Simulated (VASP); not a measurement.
Computed with PBE GGA, VASP's PBE PAW potentials (set 64) (plane waves; VASP 6.6.1).

Input for VASP

POSCAR:
```
KI
1
    0.0000000000     3.5424350000     3.5424350000
    3.5424350000     0.0000000000     3.5424350000
    3.5424350000     3.5424350000     0.0000000000
K I
1 1
Direct
  0.0135250000  -0.0043790000  -0.0127970000
  0.4864750000   0.5043790000   0.5127970000
```

KPOINTS:
```
Automatic mesh
0
Gamma
6 6 6
0 0 0
```

### INCAR
```
ALGO = Normal
EDIFF = 1E-6
ENCUT = 300
GGA = PE
ISIF = 2
ISMEAR = 0
LASPH = .TRUE.
LCHARG = .FALSE.
LMAXMIX = 4
LREAL = .FALSE.
LWAVE = .FALSE.
NELM = 100
PREC = Accurate
SIGMA = 0.01
SYSTEM = KI
```

POTCAR, in this order: K_sv I (PBE.64 set). Program: vasp_std.

Output of the run:

OSZICAR:
```
       N       E                     dE             d eps       ncg     rms          rms(c)
DAV:   1     0.662025744822E+02    0.66203E+02   -0.49264E+03  2696   0.739E+02
DAV:   2    -0.156411813293E+01   -0.67767E+02   -0.64627E+02  3408   0.193E+02
DAV:   3    -0.544213115667E+01   -0.38780E+01   -0.38665E+01  3604   0.445E+01
DAV:   4    -0.563006430908E+01   -0.18793E+00   -0.18781E+00  4456   0.912E+00
DAV:   5    -0.563191209314E+01   -0.18478E-02   -0.18478E-02  3600   0.906E-01    0.322E+00
DAV:   6    -0.554679398317E+01    0.85118E-01   -0.12398E-01  3252   0.221E+00    0.230E+00
DAV:   7    -0.554243941679E+01    0.43546E-02   -0.13783E-01  3412   0.208E+00    0.801E-01
DAV:   8    -0.554767356924E+01   -0.52342E-02   -0.14740E-02  3456   0.846E-01    0.104E-01
DAV:   9    -0.554816825143E+01   -0.49468E-03   -0.92280E-04  3484   0.200E-01    0.751E-02
DAV:  10    -0.554839346092E+01   -0.22521E-03   -0.21652E-04  3208   0.954E-02    0.206E-02
DAV:  11    -0.554841870010E+01   -0.25239E-04   -0.43603E-05  3388   0.399E-02    0.120E-02
DAV:  12    -0.554841971426E+01   -0.10142E-05   -0.43115E-06  3396   0.173E-02    0.107E-02
DAV:  13    -0.554842007228E+01   -0.35801E-06   -0.78065E-07  2540   0.645E-03
   1 F= -.55484201E+01 E0= -.55484201E+01  d E =-.757691E-62
```

**OUTCAR**
```
------------------------ aborting loop because EDIFF is reached ----------------------------------------
  FORCE on cell =-STRESS in cart. coord.  units (eV):
  Direction    XX          YY          ZZ          XY          YZ          ZX
  --------------------------------------------------------------------------------------
  Total        0.3323279      0.2111243      0.2448108      0.0012274     -0.0006681      0.0155559
  in kB        5.9888271      3.8046363      4.4116956      0.0221182     -0.0120390      0.2803305
  external PRESSURE =       4.7350530 kB  Pullay stress =       0.0000000 kB
  volume of cell :       88.91
      direct lattice vectors                 reciprocal lattice vectors
     0.000000000  3.542435000  3.542435000    -0.141145850  0.141145850  0.141145850
     3.542435000  0.000000000  3.542435000     0.141145850 -0.141145850  0.141145850
     3.542435000  3.542435000  0.000000000     0.141145850  0.141145850 -0.141145850
  FREE ENERGIE OF THE ION-ELECTRON SYSTEM (eV)
  ---------------------------------------------------
  free  energy   TOTEN  =        -5.5484200723 eV

  energy  without entropy=       -5.5484200723  energy(sigma->0) =       -5.54842007
```
(Selected blocks of OUTCAR.)

At this cut-off the stress carries a Pulay error, which pulls relaxed volumes low.

The structure comes from a computed database's KI entry; how it stands against other phases isn't given here. The cell was not relaxed at this level, atoms are displaced from their ideal sites.
